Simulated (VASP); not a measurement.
All values below come from LDA (Ceperley-Alder, Perdew-Zunger), VASP's LDA PAW potentials (set 64) (plane waves; VASP).

Input for VASP

File QPOINTS:
```
k-points along high-symmetry lines
13
Line-mode
Cartesian
  0.000000   0.000000   0.000000 ! GAMMA
  0.000000   0.156688   0.000000 ! X

  0.000000   0.156688   0.000000 ! X
  0.039172   0.156688   0.039172 ! U

  0.117516   0.117516   0.000000 ! K
  0.000000   0.000000   0.000000 ! GAMMA

  0.000000   0.000000   0.000000 ! GAMMA
  0.078344   0.078344   0.078344 ! L

  0.078344   0.078344   0.078344 ! L
  0.078344   0.156688   0.000000 ! W

  0.078344   0.156688   0.000000 ! W
  0.000000   0.156688   0.000000 ! X
```

### POSCAR
```
TePb
1
    0.0000000000     6.3821246610     6.3821246610
    6.3821246610     0.0000000000     6.3821246610
    6.3821246610     6.3821246610     0.0000000000
Te Pb
8 8
Direct
  0.0000000000   0.0000000000   0.0000000000
  0.0000000000   0.0000000000   0.5000000000
  0.0000000000   0.5000000000   0.0000000000
  0.0000000000   0.5000000000   0.5000000000
  0.5000000000   0.0000000000   0.0000000000
  0.5000000000   0.0000000000   0.5000000000
  0.5000000000   0.5000000000   0.0000000000
  0.5000000000   0.5000000000   0.5000000000
  0.2500000000   0.2500000000   0.2500000000
  0.2500000000   0.2500000000   0.7500000000
  0.2500000000   0.7500000000   0.2500000000
  0.2500000000   0.7500000000   0.7500000000
  0.7500000000   0.2500000000   0.2500000000
  0.7500000000   0.2500000000   0.7500000000
  0.7500000000   0.7500000000   0.2500000000
  0.7500000000   0.7500000000   0.7500000000
```

INCAR:
```
SYSTEM = TePb
PREC = Accurate
ENCUT = 400
EDIFF = 1E-7
NELM = 100
ALGO = Normal
LREAL = .FALSE.
LASPH = .TRUE.
ISMEAR = 0
SIGMA = 0.05
LMAXMIX = 4
LWAVE = .FALSE.
LCHARG = .FALSE.
IBRION = 6
NFREE = 2
POTIM = 0.015
NSW = 1
ISIF = 2
LPHON_DISPERSION = .TRUE.
```

KPOINTS:
```
Automatic mesh
0
Gamma
3 3 3
0 0 0
```

POTCAR, in this order: Te Pb_d (LDA.64 set). Program: vasp_std.

Task: What will the output report for the number of irreducible k-points (NKPTS), largest plane-wave count, number of space-group operations, FFT grid (NGX, NGY, NGZ)?

Result: 
| Item | Value |
|---|---|
| number of irreducible k-points (NKPTS) | 4 |
| largest plane-wave count | 9491 |
| number of space-group operations | 48 |
| FFT grid (NGX, NGY, NGZ) | 60 × 60 × 60 |

The cell is a 2 × 2 × 2 supercell of rock-salt PbTe, the compound's stable phase at ambient conditions. The values are those for the undisplaced cell.
